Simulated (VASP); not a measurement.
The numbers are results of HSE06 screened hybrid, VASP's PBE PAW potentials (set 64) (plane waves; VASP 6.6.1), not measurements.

VASP input:

**KPOINTS**
```
Automatic mesh
0
Gamma
1 1 1
0 0 0
```

INCAR:
```
AEXX=0.25
ALGO=Normal
EDIFF=1E-5
ENCUT=400
GGA=PE
HFSCREEN=0.2
ISIF=0
ISMEAR=0
ISPIN=2
ISYM=0
LASPH=.TRUE.
LCHARG=.FALSE.
LHFCALC=.TRUE.
LORBIT=10
LREAL=Auto
LWAVE=.FALSE.
MAGMOM=63*0.0476
NELM=50
NELMIN=4
NUPDOWN=3
PREC=Normal
PRECFOCK=Fast
SIGMA=0.05
SYSTEM=AlC62
```

File POSCAR:
```
AlC62
7.1465550
  1.0000000222   0.0000000000   0.0000000000
  0.0000000000   1.0000000222   0.0000000000
  0.0000000000   0.0000000000   1.0000000222
C Al
62 1
Cartesian
  0.4989114327   0.0000304168   0.0006784267
  0.6209127625   0.1283662973   0.1296066797
  0.7470485780   0.2524343821   0.0036990740
  0.8718224011   0.3782726805   0.1292445983
  0.7474211042   0.0025535085   0.2526251989
  0.8725938449   0.1272100300   0.3781355186
  0.9985830990   0.0009514435   0.0015977959
  0.1220217761   0.1259964609   0.1268288727
  0.2467508706   0.2494603776   0.9997520359
  0.3710366924   0.3744579284   0.1247097339
  0.4994343657   0.4999320379   0.0009075742
  0.6248561550   0.6275356900   0.1252252689
  0.7502176479   0.7527076505   0.0000668407
  0.8734390246   0.8776553735   0.1270126904
  0.2464207609   0.9985504994   0.2503840606
  0.3694026643   0.1222008446   0.3751261475
  0.4855714702   0.2434346857   0.2469543380
  0.7582483435   0.5138993719   0.2463229503
  0.8779059742   0.6300801967   0.3754250025
  0.4989482483   0.9996769141   0.5006867010
  0.6242638275   0.1235790530   0.6280462284
  0.7597722202   0.2412809074   0.5147012539
  0.8770534660   0.3753100135   0.6288914336
  0.7503507677   0.9992763453   0.7535465610
  0.8730700925   0.1265175145   0.8786851601
  0.9996270912   0.5006707985   0.0005364464
  0.1225691375   0.6267195737   0.1237008382
  0.2500964385   0.7494008768   0.9987180007
  0.3728059751   0.8766735452   0.1238769323
  0.9972546526   0.2519166578   0.2524729652
  0.1227792079   0.3753176347   0.3764562704
  0.2460651603   0.5006398031   0.2484954714
  0.3634545648   0.6347614419   0.3626305039
  0.4988523980   0.7524911709   0.2494375025
  0.6242467326   0.8765393541   0.3767573676
  0.0000047996   0.9995780708   0.5016114944
  0.1221024214   0.1227198110   0.6271323267
  0.2451832780   0.2459464612   0.5020424086
  0.3649189788   0.3621333580   0.6311424790
  0.6375580619   0.6326155905   0.6304466067
  0.7538367403   0.7539116673   0.5023054323
  0.8767995929   0.8774160696   0.6270849684
  0.2497819368   0.9982960369   0.7503919895
  0.3728852046   0.1232762670   0.8773122044
  0.4983027984   0.2485117893   0.7522714448
  0.6236977874   0.3761094969   0.8767551823
  0.7521230529   0.5015162107   0.7527847756
  0.8763882954   0.6265340804   0.8776183246
  0.0011100795   0.7532845764   0.2503853810
  0.1231618661   0.8764481904   0.3759629257
  0.0002478740   0.5007373917   0.5010316039
  0.1258913268   0.6240868305   0.6249567294
  0.2506119895   0.7487902963   0.4992307990
  0.3758543905   0.8734496238   0.6247554897
  0.0006337197   0.2493479942   0.7537684260
  0.1234960266   0.3753921406   0.8769511136
  0.2513636735   0.4976685553   0.7482179582
  0.3761922191   0.6234752890   0.8737575935
  0.5023884667   0.7475708267   0.7478073736
  0.6241774623   0.8759520595   0.8767589489
  0.0011998621   0.7499835710   0.7506245354
  0.1246791415   0.8749261249   0.8757813671
  0.5614526811   0.4381618643   0.4388273324
```

POTCAR, in this order: C Al (PBE.64 set). Program: vasp_gam. Read from the step before: WAVECAR.

The supercell is sampled at Γ alone, which is coarse: total energies, pressure and levels can be off, energies of defects by several tenths of an eV.

NUPDOWN holds the cell's moment at 3 μB; other spin states aren't compared here.

Predict the energy per atom (σ→0) and the largest force.

```json
{
 "energy per atom (σ→0)": "-10.280 eV/atom",
 "largest_force": "0.265 eV/Å"
}
```

File OSZICAR:
```
...
DAV:   4    -0.647642543408E+03    0.46554E-02   -0.56208E-03   712   0.196E-01    0.268E+00
DAV:   5    -0.647641149353E+03    0.13941E-02   -0.10264E-03   698   0.858E-02    0.156E+00
DAV:   6    -0.647640714890E+03    0.43446E-03   -0.26365E-04   698   0.452E-02    0.902E-01
DAV:   7    -0.647640586962E+03    0.12793E-03   -0.77118E-05   708   0.249E-02    0.517E-01
DAV:   8    -0.647640548854E+03    0.38108E-04   -0.17613E-05   442   0.126E-02    0.301E-01
DAV:   9    -0.647640537916E+03    0.10938E-04   -0.73145E-06   418   0.892E-03    0.170E-01
DAV:  10    -0.647640535148E+03    0.27679E-05   -0.19144E-06   372   0.437E-03
   1 F= -.64764054E+03 E0= -.64764054E+03  d E =-.158178E-16  mag=     3.0000
```

The cell is a supercell with a defect, built from C (diamond): Al_C-vac_C. The cell's shape comes from a PBE relaxation.
